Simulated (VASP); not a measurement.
# H20C7O11 in VASP: a series of runs

H20C7O11 is run at these levels: PBE+D3(BJ); tasks: single point, relaxation of the atoms.

Everything below comes from runs of VASP 6.6.1. Logs are shortened: lines on timing, memory, paths and dates and some standing lists are left out, and cuts for length are marked.

## Step 1: The cell of the first run

The cell holds a disordered packing, 38 atoms: a = 7.415 Å, b = 7.415 Å, c = 7.415 Å, α = 90.00°, β = 90.00°, γ = 90.00°.

## Step 2: Single point, PBE+D3(BJ)

Contents of INCAR:

```
  PREC = Accurate
  ENCUT = 520
  EDIFF = 1E-6
  ISMEAR = -1
  SIGMA = 0.05
  LREAL = Auto
  LASPH = True
  NELM = 120
  ALGO = Normal
  ISIF = 2
  LWAVE = False
  LCHARG = True
  GGA = PE
  IVDW = 12
  LELF = True
  LVHAR = True
  NBANDS = 82
  GGA_COMPAT = False
```

Contents of KPOINTS:

```
regular mesh
0
Gamma
  1 1 1
```

Contents of POSCAR:

```
H20C7O11
1.0
    7.4150410000      0.0000000000      0.0000000000
    0.0000000000      7.4150410000      0.0000000000
    0.0000000000      0.0000000000      7.4150410000
C O H
7 11 20
Direct
    0.4807525677      0.4892083537      0.9298532537
    0.2778811338      0.3221290348      0.4994577913
    0.8909728213      0.7248510157      0.6566248251
    0.4307730733      0.8419508402      0.6429634037
    0.6409270023      0.0312203264      0.2712594576
    0.8907300715      0.4091413655      0.1435595569
    0.1674434437      0.8751536236      0.1442743203
    0.4578127080      0.3341586378      1.0437973303
    0.4285748386      0.4025466616      0.4066059783
    0.9891246724      0.8192941887      0.5094509929
    0.2752918022      0.9129012233      0.6784857966
    0.4532139472      0.7276830971      0.5203747356
    0.6677508594     -0.0733643954      0.1337821328
    0.7659027105      0.0640859572      0.3805373429
    0.7915128183      0.4068352420      0.2952107750
    0.9627728289      0.2732823729      0.0768303237
    0.2150089258      1.0402369994      0.1866476531
    0.0224543600      0.8206697711      0.0846927212
    0.5212783045      0.4496536162      0.7916341933
    0.4058372705      0.3832345634      1.1588877256
    0.3499373773      0.5541439353      0.9146004722
    0.5889245926      0.5766252675      0.9784571656
    0.1875916802      0.2506122353      0.4076578943
    0.4395390396      0.5271717311      0.4481296867
    0.3449340334      0.2132557325      0.5876568990
    0.2032895031      0.4156551528      0.5708262436
    0.9660229795      0.5953844355      0.6800906428
    0.9053624923      0.9039464515      0.4591613182
    0.8910402518      0.8161384408      0.7742506077
    0.7643652948      0.6827878632      0.6079399966
    0.1780435199      0.8760841646      0.5920938266
    0.5486820639      0.8852412279      0.7225988366
    0.7985525636     -0.1076056087      0.1178820185
    0.4979068895      0.0762504213      0.2805648681
    0.7767320504      0.2904771531      0.3517580011
    0.9212491205      0.5476031758      0.0974370877
    0.1327706752      1.1293531620      0.1248273610
    0.2695197505      0.7718500815      0.1887379989
```

Potentials or basis: VASP PAW PBE potentials, release 64 (C, O, H).

Command:

```sh
> cat potpaw_PBE.64/C/POTCAR potpaw_PBE.64/O/POTCAR potpaw_PBE.64/H/POTCAR > POTCAR
> mpirun -np 1 vasp_gam > vasp.out
```

OUTCAR:

```text
PREC = Accurate
   ENCUT = 520
   EDIFF = 1E-6
   ISMEAR = -1
   LREAL = Auto
   LASPH = True
   NELM = 120
   ISIF = 2
   GGA = PE
   IVDW = 12
 IVDW          = 12

 ion  position               nearest neighbor table
   1  0.481  0.489  0.930-  21 1.09  22 1.09  19 1.11   8 1.44
   2  0.278  0.322  0.499-  26 1.03  23 1.09  25 1.15   9 1.44
   3  0.891  0.725  0.657-  30 1.05  29 1.10  27 1.12  10 1.49
   4  0.431  0.842  0.643-  32 1.10  12 1.25  11 1.29
   5  0.641  0.031  0.271-  34 1.11  14 1.25  13 1.30
   6  0.891  0.409  0.144-  36 1.11  16 1.24  15 1.34
   7  0.167  0.875  0.144-  38 1.13  18 1.23  17 1.31
   8  0.458  0.334  0.044-  20 1.00   1 1.44
   9  0.429  0.403  0.407-  24 0.98   2 1.44
  10  0.989  0.819  0.509-  28 0.96   3 1.49
  11  0.275  0.913  0.678-  31 1.00   4 1.29
  12  0.453  0.728  0.520-   4 1.25
  13  0.668  0.927  0.134-  33 1.01   5 1.30
  14  0.766  0.064  0.381-   5 1.25
  15  0.792  0.407  0.295-  35 0.97   6 1.34
  16  0.963  0.273  0.077-   6 1.24
  17  0.215  0.040  0.187-  37 1.01   7 1.31
  18  0.022  0.821  0.085-   7 1.23
  19  0.521  0.450  0.792-   1 1.11
  20  0.406  0.383  0.159-   8 1.00
  21  0.350  0.554  0.915-   1 1.09
  22  0.589  0.577  0.978-   1 1.09
  23  0.188  0.251  0.408-   2 1.09
[... 13 lines left out ...]
  37  0.133  0.129  0.125-  17 1.01
  38  0.270  0.772  0.189-   7 1.13

  LATTYP: Found a simple cubic cell.
 ALAT       =     7.4150410000

  Lattice vectors:

 A1 = (   7.4150410000,   0.0000000000,   0.0000000000)
 A2 = (   0.0000000000,   7.4150410000,   0.0000000000)
 A3 = (   0.0000000000,   0.0000000000,   7.4150410000)

Analysis of symmetry for initial positions (statically):
=====================================================================
 Subroutine PRICEL returns:
 Original cell was already a primitive cell.

 Routine SETGRP: Setting up the symmetry group for a
 simple cubic supercell.

 Subroutine GETGRP returns: Found  1 space group operations
 (whereof  1 operations were pure point group operations)
 out of a pool of 48 trial point group operations.

The static configuration has the point symmetry C_1 .

Analysis of symmetry for dynamics (positions and initial velocities):
=====================================================================
 Subroutine PRICEL returns:
 Original cell was already a primitive cell.

 Routine SETGRP: Setting up the symmetry group for a
 simple cubic supercell.

 Subroutine GETGRP returns: Found  1 space group operations
 (whereof  1 operations were pure point group operations)
 out of a pool of 48 trial point group operations.

The dynamic configuration has the point symmetry C_1 .

 Subroutine INISYM returns: Found  1 space group operations
 (whereof  1 operations are pure point group operations),
 and found     1 'primitive' translations

----------------------------------------------------------------------------------------

                                     Primitive cell

  volume of cell :     407.7000

  direct lattice vectors                    reciprocal lattice vectors
     7.415041000  0.000000000  0.000000000     0.134861021  0.000000000  0.000000000
     0.000000000  7.415041000  0.000000000     0.000000000  0.134861021  0.000000000
     0.000000000  0.000000000  7.415041000     0.000000000  0.000000000  0.134861021

  length of vectors
     7.415041000  7.415041000  7.415041000     0.134861021  0.134861021  0.134861021

  position of ions in fractional coordinates (direct lattice)
     0.480752568  0.489208354  0.929853254
     0.277881134  0.322129035  0.499457791
     0.890972821  0.724851016  0.656624825
     0.430773073  0.841950840  0.642963404
     0.640927002  0.031220326  0.271259458
     0.890730072  0.409141365  0.143559557
[... 30 lines left out ...]
     0.132770675  0.129353162  0.124827361
     0.269519751  0.771850081  0.188737999

  ion indices of the primitive-cell ions
   primitive index   ion index
                 1           1
                 2           2
                 3           3
                 4           4
                 5           5
                 6           6
[... 30 lines left out ...]
                37          37
                38          38

----------------------------------------------------------------------------------------

 KPOINTS: regular mesh

Automatic generation of k-mesh.
 Grid dimensions read from file:
 generate k-points for:    1    1    1

 Generating k-lattice:

  Cartesian coordinates                     Fractional coordinates (reciprocal lattice)
     0.134861021  0.000000000  0.000000000     1.000000000  0.000000000  0.000000000
     0.000000000  0.134861021  0.000000000     0.000000000  1.000000000  0.000000000
     0.000000000  0.000000000  0.134861021     0.000000000  0.000000000  1.000000000

  Length of vectors
     0.134861021  0.134861021  0.134861021

  Shift w.r.t. Gamma in fractional coordinates (k-lattice)
     0.000000000  0.000000000  0.000000000

 Subroutine IBZKPT returns following result:
 ===========================================

 Found      1 irreducible k-points:

 Following reciprocal coordinates:
            Coordinates               Weight
  0.000000  0.000000  0.000000      1.000000
   k-points           NKPTS =      1   k-points in BZ     NKDIM =      1   number of bands    NBANDS=     82
   number of dos      NEDOS =    301   number of ions     NIONS =     38
   total plane-waves  NPLWV = 175616
   dimension x,y,z NGX =    56 NGY =   56 NGZ =   56
   dimension x,y,z NGXF=   112 NGYF=  112 NGZF=  112
   ions per type =               7  11  20
   NGX,Y,Z   is equivalent  to a cutoff of  12.56, 12.56, 12.56 a.u.
   NGXF,Y,Z  is equivalent  to a cutoff of  25.11, 25.11, 25.11 a.u.
 SYSTEM =  unknown system
   PREC   = accura    normal or accurate (medium, high low for compatibility)
   ISTART =      0    job   : 0-new  1-cont  2-samecut
   ICHARG =      2    charge: 1-file 2-atom 10-const
   ISPIN  =      1    spin polarized calculation?
   LNONCOLLINEAR =      F non collinear calculations
   LSORBIT =      F    spin-orbit coupling
   LASPH  =      T    aspherical Exc in radial PAW
   ENCUT  =  520.0 eV  38.22 Ry    6.18 a.u.  13.79 13.79 13.79*2*pi/ulx,y,z
   NELM   =    120;   NELMIN=  2; NELMDL= -5     # of ELM steps
   EDIFF  = 0.1E-05   stopping-criterion for ELM
   LREAL  =      T    real-space projection
   EDIFFG = 0.1E-04   stopping-criterion for IOM
   NSW    =      0    number of steps for IOM
   IBRION =     -1    ionic relax: 0-MD 1-quasi-New 2-CG
   NFREE  =      0    steps in history (QN), initial steepest desc. (CG)
   ISIF   =      2    stress and relaxation
   ISYM   =      2    0-nonsym 1-usesym 2-fastsym
   POTIM  = 0.5000    time-step for ionic-motion
   TEBEG  =    0.0;   TEEND  =   0.0 temperature during run
   PSTRESS=    0.0 pullay stress
   NELECT =     114.0000    total number of electrons
   NUPDOWN=      -1.0000    fix difference up-down
   EMIN   =  10.00;   EMAX   =-10.00  energy-range for DOS
   EFERMI =   0.00;   METHOD = LEGACY
   ISMEAR =    -1;   SIGMA  =   0.05  broadening in eV -4-tet -1-fermi 0-gaus
   EFERMI_NEDOS =   21; number of points for ismear=-14 and -15
   IALGO  =     38    algorithm
   IMIX   =      4    mixing-type and parameters
     AMIX     =   0.40;   BMIX     =  1.00
     AMIX_MAG =   1.60;   BMIX_MAG =  1.00
  volume/ion in A,a.u.               =      10.73        72.40
  Fermi-wavevector in a.u.,A,eV,Ry     =   1.070524  2.022996 15.592558  1.146021
  Thomas-Fermi vector in A             =   2.206236
   LORBIT       =      0    0 simple, 1 ext, 2 COOP (PROOUT), +10 PAW based schemes
   GGA     = PE    functional components
   LHFCALC =     F    Hartree Fock is set to
   AEXX    =    0.0000 exact exchange contribution
   IVDW    =    12    specifies the selected vdW correction
   LEPSILON=     F    determine dielectric tensor
   LRPA    =     F    only Hartree local field effects (RPA)
 non-spin polarized calculation
  energy-cutoff  :      520.00
  volume of cell :      407.70
 maximum number of plane-waves:      5534
 NGX is ok and might be reduce to    54
   NGX = 27   NGY = 27   NGZ = 27

 number of electron     113.9999992 magnetization

 Free energy of the ion-electron system (eV)
  ---------------------------------------------------
  ext. energy  EPLUGINS =         0.00000000
  ---------------------------------------------------
  free energy    TOTEN  =      -211.39361574 eV

  energy without entropy =     -211.39361574  energy(sigma->0) =     -211.39361574

 E-fermi :  -0.7128     XC(G=0):  -7.1256

 val. band max:       -1.9980407200   @ k =   0.0000   0.0000   0.0000
 cond. band min:       1.8099834847   @ k =   0.0000   0.0000   0.0000
 fundamental gap:      3.8080242048
 Fermi energy:        -0.7128327504

 k-point     1 :       0.0000    0.0000    0.0000
  band No.  band energies     occupation
      1     -24.6224      2.00000
      2     -24.3990      2.00000
      3     -24.3674      2.00000
      4     -23.7493      2.00000
      5     -22.2733      2.00000
      6     -22.0852      2.00000
[... 61 lines left out ...]
     68       5.5736      0.00000
     69       5.8753      0.00000
 [bands above 69 left out]

------------------------ aborting loop because EDIFF is reached ----------------------------------------

 Edisp (eV)   -1.71983

 E8    (eV) :    -0.3907

  FORCE on cell =-STRESS in cart. coord.  units (eV):
  Direction    XX          YY          ZZ          XY          YZ          ZX
  --------------------------------------------------------------------------------------
  -------------------------------------------------------------------------------------
  Total      -0.64506     4.40902     0.03582     0.36050     2.53327     1.09525
  in kB      -2.53496    17.32655     0.14075     1.41668     9.95524     4.30410
  external pressure =        4.98 kB  Pullay stress =        0.00 kB

 VOLUME and BASIS-vectors are now :
 -----------------------------------------------------------------------------
  energy-cutoff  :      520.00
  volume of cell :      407.70
      direct lattice vectors                 reciprocal lattice vectors
     7.415041000  0.000000000  0.000000000     0.134861021  0.000000000  0.000000000
     0.000000000  7.415041000  0.000000000     0.000000000  0.134861021  0.000000000
     0.000000000  0.000000000  7.415041000     0.000000000  0.000000000  0.134861021

 POSITION                                       TOTAL-FORCE (eV/Angst)
 -----------------------------------------------------------------------------------
      3.56480      3.62750      6.89490         0.020285     -1.016646     -0.375287
      2.06050      2.38860      3.70350         2.556731     -2.803037     -0.311530
      6.60660      5.37480      4.86890         2.423244      0.032729     -0.428481
      3.19420      6.24310      4.76760         0.488333     -1.494832     -1.530423
      4.75250      0.23150      2.01140         0.456650     -0.332620      0.826267
      6.60480      3.03380      1.06450         0.677951     -1.251478      1.176596
[... 30 lines left out ...]
      0.98450      0.95916      0.92560        -0.240284      0.096440      0.380648
      1.99850      5.72330      1.39950        -0.114661      0.662450     -0.290167
 -----------------------------------------------------------------------------------
    total drift:                               -0.004748      0.010558     -0.012094

  FREE ENERGIE OF THE ION-ELECTRON SYSTEM (eV)
  ---------------------------------------------------
  free  energy   TOTEN  =      -213.1134452252 eV

  energy  without entropy=     -213.1134452251  energy(sigma->0) =     -213.11344523
```

Run time: 2.5 min. Hardware: 1 thread of Intel Xeon 8259CL, shared host; peak memory 0.39 GiB.

What came out:

```yaml
Free_energy: -213.1134 eV
Pressure: 0.5 GPa
Largest_force: 3.807 eV/Å
Band_gap_on_the_k_mesh: 3.81 eV
Dispersion_energy_per_atom: -0.045 eV
```

Forces in eV/Å, atoms in the order of the input:
```
C    0.020 -1.017 -0.375
C    2.557 -2.803 -0.312
C    2.423  0.033 -0.428
C    0.488 -1.495 -1.530
C    0.457 -0.333  0.826
C    0.678 -1.251  1.177
C    0.402 -1.610  1.167
O   -0.295  0.618 -0.018
O   -0.673 -0.469 -0.645
O    0.599 -1.690  1.228
O    0.514  0.995  1.279
O    0.149  1.072  0.745
O   -0.179 -0.700 -1.228
O   -1.095  0.438 -0.030
O    0.604  2.439 -1.287
O   -0.389  0.740 -0.106
O   -0.015  0.192 -0.877
O   -0.522  0.466 -0.523
H   -0.058 -0.385  0.256
H    0.699 -0.483 -0.198
H   -0.157  0.699  0.033
H   -0.061  0.509  0.273
H   -0.001  0.085 -0.240
H    0.101  0.295  0.034
H   -1.206  1.111 -0.320
H   -1.141  1.587  1.488
H   -0.147  0.836  0.250
H   -0.701  1.141 -0.642
H   -0.207 -0.487  0.022
H   -1.538 -0.091 -0.382
H   -0.929 -0.365 -0.474
H   -0.387  0.317  0.301
H    0.068  0.192  0.200
H    0.665  0.124  0.078
H    0.005 -1.398  0.256
H   -0.374 -0.067 -0.088
H   -0.240  0.096  0.381
H   -0.115  0.662 -0.290
```

Levels at points of the mesh, in eV from the valence-band top:
```
           k point  band 54  band 55  band 56  band 57  band 58  band 59  band 60  band 61
(0.00, 0.00, 0.00)    -1.07    -0.89    -0.22     0.00     3.81     3.92     3.99     4.09
```

Caveat: the k points lie up to 0.85 Å⁻¹ apart; the atoms stand as in a frame of molecular dynamics.

(Part 1 of 2 ends here.)
